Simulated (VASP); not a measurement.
# BiCl3 in VASP: notebook

BiCl3 is run at these levels: PBEsol; tasks: single point.

All numbers are computed with VASP 6.6.1; they aren't measurements. Logs are shortened: lines on timing, memory, paths and dates and some standing lists are left out, and cuts for length are marked.

## Step 1: The cell of the first run

Symmetry: Pm-3m, No. 221, cubic system. The conventional cell has a = 5.435 Å, b = 5.435 Å, c = 5.435 Å, α = 90.00°, β = 90.00°, γ = 90.00°. Bi (site symmetry m-3m) has 6 Cl at 2.72 Å within 3.6 Å. Within 3.6 Å of Cl (site symmetry 4/mmm) lie 2 Bi at 2.72 Å.

## Step 2: Single point, PBEsol (40.13 Å³/atom)

File INCAR:

```
ALGO = Normal
EDIFF = 1E-6
ENCUT = 520
GGA = PS
ISIF = 2
ISMEAR = 0
LASPH = True
LCHARG = False
LREAL = False
LWAVE = False
NBANDS = 26
NELM = 100
PREC = Accurate
SIGMA = 0.05
```

File KPOINTS:

```
k-points
0
Gamma
  6 6 6
```

File POSCAR:

```
BiCl3
1.0
    5.4345209613      0.0000000000      0.0000000000
    0.0000000000      5.4345209613      0.0000000000
    0.0000000000      0.0000000000      5.4345209613
Bi Cl
1 3
Direct
    0.0000000000      0.0000000000      0.0000000000
    0.5000000000      0.0000000000      0.0000000000
    0.0000000000      0.0000000000      0.5000000000
    0.0000000000      0.5000000000      0.0000000000
```

Potentials or basis: VASP PAW PBE potentials, release 64 (Bi_d, Cl).

Command:

```
> cat potpaw_PBE.64/Bi_d/POTCAR potpaw_PBE.64/Cl/POTCAR > POTCAR
> mpirun -np 1 vasp_std > vasp.out
```

OUTCAR:

```text
EDIFF = 1E-6
   ENCUT = 520
   GGA = PS
   ISIF = 2
   ISMEAR = 0
   LASPH = True
   LREAL = False
   NELM = 100
   PREC = Accurate

 ion  position               nearest neighbor table
   1  0.000  0.000  0.000-   2 2.72   3 2.72   4 2.72   3 2.72   4 2.72   2 2.72
   2  0.500  0.000  0.000-   1 2.72   1 2.72
   3  0.000  0.000  0.500-   1 2.72   1 2.72
   4  0.000  0.500  0.000-   1 2.72   1 2.72

  LATTYP: Found a simple cubic cell.
 ALAT       =     5.4345209613

  Lattice vectors:

 A1 = (   5.4345209613,   0.0000000000,   0.0000000000)
 A2 = (   0.0000000000,   5.4345209613,   0.0000000000)
 A3 = (   0.0000000000,   0.0000000000,   5.4345209613)

Analysis of symmetry for initial positions (statically):
=====================================================================
 Subroutine PRICEL returns:
 Original cell was already a primitive cell.

 Routine SETGRP: Setting up the symmetry group for a
 simple cubic supercell.

 Subroutine GETGRP returns: Found 48 space group operations
 (whereof 48 operations were pure point group operations)
 out of a pool of 48 trial point group operations.

The static configuration has the point symmetry O_h .

Analysis of symmetry for dynamics (positions and initial velocities):
=====================================================================
 Subroutine PRICEL returns:
 Original cell was already a primitive cell.

 Routine SETGRP: Setting up the symmetry group for a
 simple cubic supercell.

 Subroutine GETGRP returns: Found 48 space group operations
 (whereof 48 operations were pure point group operations)
 out of a pool of 48 trial point group operations.

The dynamic configuration has the point symmetry O_h .

 Subroutine INISYM returns: Found 48 space group operations
 (whereof 48 operations are pure point group operations),
 and found     1 'primitive' translations

----------------------------------------------------------------------------------------

                                     Primitive cell

  volume of cell :     160.5032

  direct lattice vectors                    reciprocal lattice vectors
     5.434520961  0.000000000  0.000000000     0.184008859  0.000000000  0.000000000
     0.000000000  5.434520961  0.000000000     0.000000000  0.184008859  0.000000000
     0.000000000  0.000000000  5.434520961     0.000000000  0.000000000  0.184008859

  length of vectors
     5.434520961  5.434520961  5.434520961     0.184008859  0.184008859  0.184008859

  position of ions in fractional coordinates (direct lattice)
     0.000000000  0.000000000  0.000000000
     0.500000000  0.000000000  0.000000000
     0.000000000  0.000000000  0.500000000
     0.000000000  0.500000000  0.000000000

  ion indices of the primitive-cell ions
   primitive index   ion index
                 1           1
                 2           2
                 3           3
                 4           4

----------------------------------------------------------------------------------------

 KPOINTS: k-points

Automatic generation of k-mesh.
 Grid dimensions read from file:
 generate k-points for:    6    6    6

 Generating k-lattice:

  Cartesian coordinates                     Fractional coordinates (reciprocal lattice)
     0.030668143  0.000000000  0.000000000     0.166666667  0.000000000  0.000000000
     0.000000000  0.030668143  0.000000000     0.000000000  0.166666667  0.000000000
     0.000000000  0.000000000  0.030668143     0.000000000  0.000000000  0.166666667

  Length of vectors
     0.030668143  0.030668143  0.030668143

  Shift w.r.t. Gamma in fractional coordinates (k-lattice)
     0.000000000  0.000000000  0.000000000

 Subroutine IBZKPT returns following result:
 ===========================================

 Found     20 irreducible k-points:

 Following reciprocal coordinates:
            Coordinates               Weight
  0.000000  0.000000  0.000000      1.000000
  0.166667  0.000000  0.000000      6.000000
  0.333333  0.000000  0.000000      6.000000
  0.500000  0.000000  0.000000      3.000000
  0.166667  0.166667  0.000000     12.000000
  0.333333  0.166667  0.000000     24.000000
[... 12 lines left out ...]
  0.500000  0.500000  0.333333      6.000000
  0.500000  0.500000  0.500000      1.000000
   k-points           NKPTS =     20   k-points in BZ     NKDIM =     20   number of bands    NBANDS=     26
   number of dos      NEDOS =    301   number of ions     NIONS =      4
   total plane-waves  NPLWV =  64000
   dimension x,y,z NGX =    40 NGY =   40 NGZ =   40
   dimension x,y,z NGXF=    80 NGYF=   80 NGZF=   80
   ions per type =               1   3
   NGX,Y,Z   is equivalent  to a cutoff of  12.24, 12.24, 12.24 a.u.
   NGXF,Y,Z  is equivalent  to a cutoff of  24.47, 24.47, 24.47 a.u.
 SYSTEM =  unknown system
   PREC   = accura    normal or accurate (medium, high low for compatibility)
   ISTART =      0    job   : 0-new  1-cont  2-samecut
   ICHARG =      2    charge: 1-file 2-atom 10-const
   ISPIN  =      1    spin polarized calculation?
   LNONCOLLINEAR =      F non collinear calculations
   LSORBIT =      F    spin-orbit coupling
   LASPH  =      T    aspherical Exc in radial PAW
   ENCUT  =  520.0 eV  38.22 Ry    6.18 a.u.  10.10 10.10 10.10*2*pi/ulx,y,z
   NELM   =    100;   NELMIN=  2; NELMDL= -5     # of ELM steps
   EDIFF  = 0.1E-05   stopping-criterion for ELM
   LREAL  =      F    real-space projection
   EDIFFG = 0.1E-04   stopping-criterion for IOM
   NSW    =      0    number of steps for IOM
   IBRION =     -1    ionic relax: 0-MD 1-quasi-New 2-CG
   NFREE  =      0    steps in history (QN), initial steepest desc. (CG)
   ISIF   =      2    stress and relaxation
   ISYM   =      2    0-nonsym 1-usesym 2-fastsym
   POTIM  = 0.5000    time-step for ionic-motion
   TEBEG  =    0.0;   TEEND  =   0.0 temperature during run
   PSTRESS=    0.0 pullay stress
   NELECT =      36.0000    total number of electrons
   NUPDOWN=      -1.0000    fix difference up-down
   EMIN   =  10.00;   EMAX   =-10.00  energy-range for DOS
   EFERMI =   0.00;   METHOD = LEGACY
   ISMEAR =     0;   SIGMA  =   0.05  broadening in eV -4-tet -1-fermi 0-gaus
   EFERMI_NEDOS =   21; number of points for ismear=-14 and -15
   IALGO  =     38    algorithm
   IMIX   =      4    mixing-type and parameters
     AMIX     =   0.40;   BMIX     =  1.00
     AMIX_MAG =   1.60;   BMIX_MAG =  1.00
  volume/ion in A,a.u.               =      40.13       270.78
  Fermi-wavevector in a.u.,A,eV,Ry     =   0.994675  1.879663 13.461301  0.989378
  Thomas-Fermi vector in A             =   2.126642
   LORBIT       =      0    0 simple, 1 ext, 2 COOP (PROOUT), +10 PAW based schemes
   GGA     = PS    functional components
   LHFCALC =     F    Hartree Fock is set to
   AEXX    =    0.0000 exact exchange contribution
   IVDW    =     0    specifies the selected vdW correction
   LEPSILON=     F    determine dielectric tensor
   LRPA    =     F    only Hartree local field effects (RPA)
 non-spin polarized calculation
 Gauss-broadening in eV      SIGMA  =   0.05
  energy-cutoff  :      520.00
  volume of cell :      160.50
 maximum number of plane-waves:      4385
   NGX = 21   NGY = 21   NGZ = 21

 number of electron      36.0000009 magnetization

 Free energy of the ion-electron system (eV)
  ---------------------------------------------------
  ext. energy  EPLUGINS =         0.00000000
  ---------------------------------------------------
  free energy    TOTEN  =       -13.79823566 eV

  energy without entropy =      -13.79823566  energy(sigma->0) =      -13.79823566

 E-fermi :  -0.4963     XC(G=0):  -6.7813

 val. band max:       -0.7278634392   @ k =   0.5000   0.5000   0.5000
 cond. band min:       0.4345422320   @ k =   0.5000   0.5000   0.5000
 fundamental gap:      1.1624056712
 Fermi energy:        -0.4963313199

 k-point     1 :       0.0000    0.0000    0.0000
  band No.  band energies     occupation
      1     -23.7612      2.00000
      2     -23.7612      2.00000
      3     -23.7048      2.00000
      4     -23.7048      2.00000
      5     -23.7048      2.00000
      6     -15.6233      2.00000
[... 18 lines left out ...]
     25       6.7652      0.00000
     26       7.8744      0.00000

 k-point     2 :       0.1667    0.0000    0.0000
  band No.  band energies     occupation
      1     -23.7612      2.00000
      2     -23.7583      2.00000
      3     -23.7048      2.00000
      4     -23.7048      2.00000
      5     -23.7048      2.00000
      6     -15.5657      2.00000
[... 18 lines left out ...]
     25       7.1310      0.00000
     26       7.7923      0.00000

 k-point     3 :       0.3333    0.0000    0.0000
  band No.  band energies     occupation
      1     -23.7612      2.00000
      2     -23.7526      2.00000
      3     -23.7050      2.00000
      4     -23.7050      2.00000
      5     -23.7047      2.00000
      6     -15.4198      2.00000
[... 18 lines left out ...]
     25       7.7458      0.00000
     26       7.7458      0.00000

 k-point     4 :       0.5000    0.0000    0.0000
  band No.  band energies     occupation
      1     -23.7611      2.00000
      2     -23.7498      2.00000
      3     -23.7051      2.00000
      4     -23.7051      2.00000
      5     -23.7047      2.00000
      6     -15.3154      2.00000
[... 18 lines left out ...]
     25       8.0187      0.00000
     26       8.0187      0.00000
[... 380 lines left out ...]
      1     -23.7483      2.00000
      2     -23.7454      2.00000
      3     -23.7054      2.00000
      4     -23.7054      2.00000
      5     -23.7053      2.00000
      6     -14.8983      2.00000
[... 18 lines left out ...]
     25       8.9610      0.00000
     26       8.9692      0.00000

 k-point    19 :       0.5000    0.5000    0.3333
  band No.  band energies     occupation
      1     -23.7468      2.00000
      2     -23.7439      2.00000
      3     -23.7055      2.00000
      4     -23.7054      2.00000
      5     -23.7054      2.00000
      6     -14.7704      2.00000
[... 18 lines left out ...]
     25       9.0811      0.00000
     26       9.1272      0.00000

 k-point    20 :       0.5000    0.5000    0.5000
  band No.  band energies     occupation
      1     -23.7439      2.00000
      2     -23.7439      2.00000
      3     -23.7055      2.00000
      4     -23.7055      2.00000
      5     -23.7055      2.00000
      6     -14.7073      2.00000
[... 18 lines left out ...]
     25       8.8798      0.00000
     26       9.2217      0.00000

------------------------ aborting loop because EDIFF is reached ----------------------------------------

  FORCE on cell =-STRESS in cart. coord.  units (eV):
  Direction    XX          YY          ZZ          XY          YZ          ZX
  --------------------------------------------------------------------------------------
  -------------------------------------------------------------------------------------
  Total       -1.2737031     -1.2737031     -1.2737031     -0.0000000     -0.0000000     -0.0000000
  in kB      -12.7143745    -12.7143745    -12.7143745     -0.0000000     -0.0000000     -0.0000000
  external PRESSURE =     -12.7143745 kB  Pullay stress =       0.0000000 kB

 VOLUME and BASIS-vectors are now :
 -----------------------------------------------------------------------------
  energy-cutoff  :      520.00
  volume of cell :      160.50
      direct lattice vectors                 reciprocal lattice vectors
     5.434520961  0.000000000  0.000000000     0.184008859  0.000000000  0.000000000
     0.000000000  5.434520961  0.000000000     0.000000000  0.184008859  0.000000000
     0.000000000  0.000000000  5.434520961     0.000000000  0.000000000  0.184008859

 POSITION                                       TOTAL-FORCE (eV/Angst)
 -----------------------------------------------------------------------------------
      0.00000      0.00000      0.00000         0.000000      0.000000      0.000000
      2.71726      0.00000      0.00000         0.000000      0.000000      0.000000
      0.00000      0.00000      2.71726         0.000000      0.000000      0.000000
      0.00000      2.71726      0.00000         0.000000      0.000000      0.000000
 -----------------------------------------------------------------------------------
    total drift:                                0.000000      0.000000     -0.000000

  FREE ENERGIE OF THE ION-ELECTRON SYSTEM (eV)
  ---------------------------------------------------
  free  energy   TOTEN  =       -13.7982356637 eV

  energy  without entropy=      -13.7982356637  energy(sigma->0) =      -13.79823566
```

Wall time 38 s (1 thread of Intel Xeon 6975P-C (Granite Rapids), shared host); peak memory 0.26 GiB.

What came out:

```
Free energy            : -13.7982 eV
Pressure               : -1.3 GPa
Band gap on the k mesh : 1.16 eV
```

Caveat: the PAW data sets were made with another functional, which shifts forces and pressure a little; spin-orbit coupling is left out, which moves the levels of the heavy elements. A k mesh can miss the band edges.

## Step 3: Single point, PBEsol (44.57 Å³/atom)

This run uses another cell than the first one, of 44.57 Å³/atom.

File INCAR:

```
SYSTEM = BiCl3
PREC     = Accurate       ! precision mode
ENCUT    = 520            ! plane-wave cutoff, eV
EDIFF    = 1E-6           ! SCF threshold, eV
ISMEAR   = 0              ! smearing method
SIGMA    = 0.05           ! smearing width, eV
LREAL    = .False.        ! projectors in reciprocal space
LASPH    = .True.         ! aspherical terms in the spheres
NELM     = 100            ! most SCF steps
ALGO     = Normal         ! electronic algorithm
ISIF     = 2              ! what is computed and relaxed
LWAVE    = .False.        ! write WAVECAR
LCHARG   = .False.        ! write CHGCAR
GGA      = PS             ! functional
NBANDS   = 26             ! bands
```

File KPOINTS:

```
regular mesh
0
Gamma
  6 6 6
  0 0 0
```

File POSCAR:

```
BiCl3
1.0
    5.6281185798      0.0000000000      0.0000000000
    0.0000000000      5.6281185798      0.0000000000
    0.0000000000      0.0000000000      5.6281185798
Bi Cl
1 3
Direct
    0.0000000000      0.0000000000      0.0000000000
    0.5000000000      0.0000000000      0.0000000000
    0.0000000000      0.0000000000      0.5000000000
    0.0000000000      0.5000000000      0.0000000000
```

Potentials or basis: VASP PAW PBE potentials, release 64 (Bi_d, Cl).

Command:

```
> cat potpaw_PBE.64/Bi_d/POTCAR potpaw_PBE.64/Cl/POTCAR > POTCAR
> mpirun -np 1 vasp_std > vasp.out
```

Wall time 49 s (1 thread of Intel Xeon 6975P-C (Granite Rapids), shared host); peak memory 0.29 GiB.

It converged, with:

- Free energy: -13.5141 eV
- Pressure: -3.7 GPa
- Band gap on the k mesh: 1.40 eV

Levels at points of the mesh, in eV from the valence-band top:
| k point | band 15 | band 16 | band 17 | band 18 | band 19 | band 20 | band 21 | band 22 |
| --- | --- | --- | --- | --- | --- | --- | --- | --- |
| (0.00, 0.00, 0.00) | -0.88 | -0.84 | -0.84 | -0.84 | 5.54 | 5.54 | 5.54 | 6.18 |
| (0.50, 0.00, 0.00) | -1.00 | -0.89 | -0.86 | -0.86 | 2.30 | 5.16 | 5.16 | 7.68 |
| (0.50, 0.50, 0.00) | -0.99 | -0.99 | -0.56 | -0.45 | 1.89 | 1.89 | 4.82 | 8.31 |
| (0.50, 0.50, 0.50) | -0.45 | -0.45 | -0.45 | 0.00 | 1.40 | 1.40 | 1.40 | 7.66 |

Caveat: the cell stands under tension; the PAW data sets were made with another functional, which shifts forces and pressure a little; spin-orbit coupling is left out, which moves the levels of the heavy elements.

## Step 4: Single point, PBEsol

This run uses another cell than the first one, of 45.81 Å³/atom.

File INCAR:

```
SYSTEM = BiCl3
PREC = Accurate ; ENCUT = 520
EDIFF = 1E-6 ; ISMEAR = 0
SIGMA = 0.05 ; LREAL = .FALSE.
LASPH = .TRUE. ; NELM = 80
ALGO = Normal ; ISIF = 2
LWAVE = .FALSE. ; LCHARG = .TRUE.
GGA = PS ; LELF = .TRUE.
LVHAR = .TRUE. ; NBANDS = 26
```

File KPOINTS:

```
Automatic mesh
0
G
  6 6 6
  0 0 0
```

File POSCAR:

```
BiCl3
1.0
    5.6800000000      0.0000000000      0.0000000000
    0.0000000000      5.6800000000      0.0000000000
    0.0000000000      0.0000000000      5.6800000000
Bi Cl
1 3
Direct
    0.0000000000      0.0000000000      0.0000000000
    0.5000000000      0.0000000000      0.0000000000
    0.0000000000      0.0000000000      0.5000000000
    0.0000000000      0.5000000000      0.0000000000
```

Command:

```
> cat potpaw_PBE.64/Bi_d/POTCAR potpaw_PBE.64/Cl/POTCAR > POTCAR
> mpirun -np 1 vasp_std > vasp.out
```

It took 48 s on 1 thread of Intel Xeon 6975P-C (Granite Rapids), shared host; peak memory 0.28 GiB.

Results (log left out):

- Free energy: -13.3943 eV
- Pressure: -4.1 GPa
- Band gap on the k mesh: 1.44 eV

Levels at points of the mesh, in eV from the valence-band top:
```tsv
k point	band 15	band 16	band 17	band 18	band 19	band 20	band 21	band 22
(0.00, 0.00, 0.00)	-0.74	-0.69	-0.69	-0.69	5.43	5.43	5.43	6.31
(0.50, 0.00, 0.00)	-0.84	-0.74	-0.71	-0.71	2.30	5.09	5.09	7.79
(0.50, 0.50, 0.00)	-0.83	-0.83	-0.52	-0.32	1.91	1.91	4.77	8.41
(0.50, 0.50, 0.50)	-0.32	-0.32	-0.32	0.00	1.44	1.44	1.44	7.81
```

Caveat: the cell stands under tension; the PAW data sets were made with another functional, which shifts forces and pressure a little; spin-orbit coupling is left out, which moves the levels of the heavy elements. A k mesh can miss the band edges.

## Step 5: Single point, PBEsol

This run uses another cell than the first one, of 37.81 Å³/atom.

File INCAR:

```
ALGO = Normal ; EDIFF = 1E-7
ENCUT = 520 ; GGA = PS
ISIF = 2 ; ISMEAR = 0
LASPH = T ; LCHARG = F
LREAL = F ; LWAVE = F
NBANDS = 26 ; NELM = 80
PREC = Accurate ; SIGMA = 0.05
```

File KPOINTS:

```
k-points
0
Gamma
  6 6 6
```

File POSCAR:

```
BiCl3
1.0
    5.3639347775      0.0000000000      0.0000000000
    0.0000000000      5.3639347775      0.0000000000
    0.0000000000      0.0000000000      5.2566560820
Bi Cl
1 3
Direct
    0.0000000000      0.0000000000      0.0000000000
    0.5000000000      0.0000000000      0.0000000000
    0.0000000000      0.0000000000      0.5000000000
    0.0000000000      0.5000000000      0.0000000000
```

Command:

```
> cat potpaw_PBE.64/Bi_d/POTCAR potpaw_PBE.64/Cl/POTCAR > POTCAR
> mpirun -np 1 vasp_std > vasp.out
```

It took 70 s on 1 thread of Intel Xeon 6975P-C (Granite Rapids), shared host; peak memory 0.3 GiB.

It converged, with:

```yaml
Free_energy: -13.8006 eV
Pressure: 0.8 GPa
Band_gap_on_the_k_mesh: 0.90 eV
```

Stress tensor (GPa, compression positive):
```
0.14 0.00 0.00
0.00 0.14 0.00
0.00 0.00 2.14
```

Levels at points of the mesh, in eV from the valence-band top:
```tsv
k point	band 15	band 16	band 17	band 18	band 19	band 20	band 21	band 22
(0.00, 0.00, 0.00)	-1.97	-1.93	-1.93	-1.91	5.14	6.00	6.00	6.37
(0.50, 0.00, 0.00)	-2.08	-2.06	-1.94	-1.80	2.14	5.36	5.69	6.81
(0.50, 0.50, 0.00)	-2.11	-2.11	-1.40	-0.94	1.60	1.60	5.14	7.48
(0.00, 0.00, 0.50)	-2.01	-1.93	-1.93	-1.76	2.21	5.28	5.28	6.85
(0.50, 0.00, 0.50)	-2.30	-2.11	-1.44	-0.85	1.52	1.68	4.76	7.50
(0.50, 0.50, 0.50)	-1.44	-1.44	-1.39	0.00	0.90	0.90	1.09	6.44
```

Caveat: the PAW data sets were made with another functional, which shifts forces and pressure a little; spin-orbit coupling is left out, which moves the levels of the heavy elements.

## Step 6: Overview

```csv
cell,gap on the mesh (eV),pressure (GPa)
"a = 5.435 Å, 4 atoms",1.16,-1.3
"a = 5.628 Å, 4 atoms",1.40,-3.7
"a = 5.680 Å, 4 atoms",1.44,-4.1
"a = 5.364, b = 5.364, c = 5.257 Å, 4 atoms",0.90,0.8
```

Alike in all rows: task single point; level PBEsol; potentials or basis VASP PAW PBE potentials, release 64 (Bi_d, Cl); no spin polarisation; k mesh 6 × 6 × 6; cutoff (eV) 520; smearing gaussian 0.05 eV.

Caveats: the PAW data sets were made with another functional, which shifts forces and pressure a little; spin-orbit coupling is left out, which moves the levels of the heavy elements; the cell stands under tension (at least some runs).

Absolute energies hang on the potentials; compare differences alone.
